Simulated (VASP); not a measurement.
# GaF: band structure with revTPSS

The system is GaF.

```
Ga F
1.0
     0.00000    2.57696    2.57696
     2.57696    0.00000    2.57696
     2.57696    2.57696    0.00000
Ga F
1 1
Direct
  0.25000 0.25000 0.25000
  0.00000 0.00000 0.00000
```

The cell was built by a generator and needn't be a form met in nature.

```json
{
  "Program": "VASP 6.6.1",
  "Task": "band structure",
  "Functional": "revTPSS",
  "Potentials or basis": "VASP PAW PBE potentials, release 64 (Ga_d, F)",
  "Cutoff": "520 eV",
  "k mesh": "9 × 9 × 9",
  "Occupations": "fermi-dirac, width 0.05 eV",
  "Spin": "no spin polarisation",
  "Further INCAR settings": "ALGO = Normal; EDIFF = 1e-06; NBANDS = 17"
}
```

The pressure is 11.4 GPa. The band gap on the k mesh is 0.85 eV, direct and the band gap along the path is 0.63 eV, direct.

Levels at the corners of the path, in eV from the valence-band top:
| point | band 6 | band 7 | band 8 | band 9 | band 10 | band 11 | band 12 | band 13 | band 14 | band 15 |
| --- | --- | --- | --- | --- | --- | --- | --- | --- | --- | --- |
| Γ | -14.46 | -5.75 | -5.75 | -5.75 | -5.55 | 6.73 | 6.73 | 6.73 | 11.05 | 13.91 |
| X | -14.43 | -7.88 | -6.42 | -6.42 | 0.00 | 0.63 | 6.28 | 6.28 | 6.36 | 11.75 |
| X | -14.43 | -7.88 | -6.42 | -6.42 | 0.00 | 0.63 | 6.28 | 6.28 | 6.36 | 11.75 |
| W | -14.38 | -7.69 | -6.68 | -6.56 | -0.01 | 1.98 | 4.02 | 4.83 | 9.91 | 13.90 |
| W | -14.38 | -7.69 | -6.68 | -6.56 | -0.01 | 1.98 | 4.02 | 4.83 | 9.91 | 13.90 |
| K | -14.39 | -7.76 | -6.80 | -6.28 | -0.16 | 1.59 | 3.94 | 6.39 | 8.36 | 13.94 |
| K | -14.39 | -7.76 | -6.80 | -6.28 | -0.16 | 1.59 | 3.94 | 6.39 | 8.36 | 13.94 |
| Γ | -14.46 | -5.75 | -5.75 | -5.75 | -5.55 | 6.73 | 6.73 | 6.73 | 11.05 | 13.91 |
| Γ | -14.46 | -5.75 | -5.75 | -5.75 | -5.55 | 6.73 | 6.73 | 6.73 | 11.05 | 13.91 |
| L | -14.42 | -8.11 | -5.99 | -5.99 | -1.70 | 1.54 | 6.58 | 6.58 | 10.54 | 12.85 |
| L | -14.42 | -8.11 | -5.99 | -5.99 | -1.70 | 1.54 | 6.58 | 6.58 | 10.54 | 12.85 |
| U | -14.39 | -7.76 | -6.80 | -6.28 | -0.16 | 1.59 | 3.94 | 6.39 | 8.36 | 13.94 |
| U | -14.39 | -7.76 | -6.80 | -6.28 | -0.16 | 1.59 | 3.94 | 6.39 | 8.36 | 13.94 |
| W | -14.38 | -7.69 | -6.68 | -6.56 | -0.01 | 1.98 | 4.02 | 4.83 | 9.91 | 13.90 |
| W | -14.38 | -7.69 | -6.68 | -6.56 | -0.01 | 1.98 | 4.02 | 4.83 | 9.91 | 13.90 |
| L | -14.42 | -8.11 | -5.99 | -5.99 | -1.70 | 1.54 | 6.58 | 6.58 | 10.54 | 12.85 |
| L | -14.42 | -8.11 | -5.99 | -5.99 | -1.70 | 1.54 | 6.58 | 6.58 | 10.54 | 12.85 |
| K | -14.39 | -7.76 | -6.80 | -6.28 | -0.16 | 1.59 | 3.94 | 6.39 | 8.36 | 13.94 |
| U | -14.39 | -7.76 | -6.80 | -6.28 | -0.16 | 1.59 | 3.94 | 6.39 | 8.36 | 13.94 |
| X | -14.43 | -7.88 | -6.42 | -6.42 | 0.00 | 0.63 | 6.28 | 6.28 | 6.36 | 11.75 |

Run time: 2.7 min on 1 thread of Intel(R) Xeon(R) 6975P-C (Granite Rapids) (shared host), peak memory 0.17 GiB.

Caveat: the PAW data sets were made with another functional, which shifts forces and pressure a little; the mesh misses the band edges, which the band path finds closer together.
